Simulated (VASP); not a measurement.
Given:

```xyz
16
Lattice="2.9134 0.0000 0.0000 0.0000 4.1201 0.0000 0.0000 0.0000 26.5816" Properties=species:S:1:pos:R:3 pbc="T T T"
V      0.0000     0.0000     8.4099
V      1.4567     2.0601     9.4665
V      0.0000     0.0000    11.1731
V      1.4567     2.0601    12.5338
V      0.0000     0.0000    14.0478
V      1.4567     2.0601    15.4085
V      0.0000     0.0000    17.1151
V      1.4567     2.0601    18.1717
N      1.4567     0.0000     9.6537
N      0.0000     2.0601     8.1417
N      1.4567     0.0000    12.5746
N      0.0000     2.0601    11.0583
N      1.4567     0.0000    15.5233
N      0.0000     2.0601    14.0070
N      1.4567     0.0000    18.4399
N      0.0000     2.0601    16.9279
```

Method: PBE GGA, VASP's PBE PAW potentials (set 64) (plane waves; VASP). Numerical set-up: PREC = Normal, EDIFF = 1E-5, 450 eV cut-off, 9×7×1 Γ-centred mesh, first-order Methfessel-Paxton smearing of 0.10 eV, potentials V_sv N.

**Question.** The ions are relaxed. Predict the relaxed structure.

**Answer.** 
```xyz
16
Lattice="2.9134 0.0000 0.0000 0.0000 4.1201 0.0000 0.0000 0.0000 26.5816" Properties=species:S:1:pos:R:3 pbc="T T T"
V      0.0000     0.0000     8.3983
V      1.4567     2.0601     9.4088
V      0.0000     0.0000    11.2152
V      1.4567     2.0601    12.4311
V      0.0000     0.0000    14.1505
V      1.4567     2.0601    15.3664
V      0.0000     0.0000    17.1728
V      1.4567     2.0601    18.1833
N      1.4567     0.0000     9.6492
N      0.0000     2.0601     8.0934
N      1.4567     0.0000    12.6197
N      0.0000     2.0601    11.0031
N      1.4567     0.0000    15.5784
N      0.0000     2.0601    13.9619
N      1.4567     0.0000    18.4882
N      0.0000     2.0601    16.9324
```

**Question.** How much energy does the relaxation gain?

**Answer.** The energy (σ→0) changes by -4.2 meV/atom, in 15 ionic steps.

The cell is a thin slab with vacuum, built from VN (rock salt, which distorts at low temperature): (110) face. The run is not spin-polarised, so no magnetic state was tried.
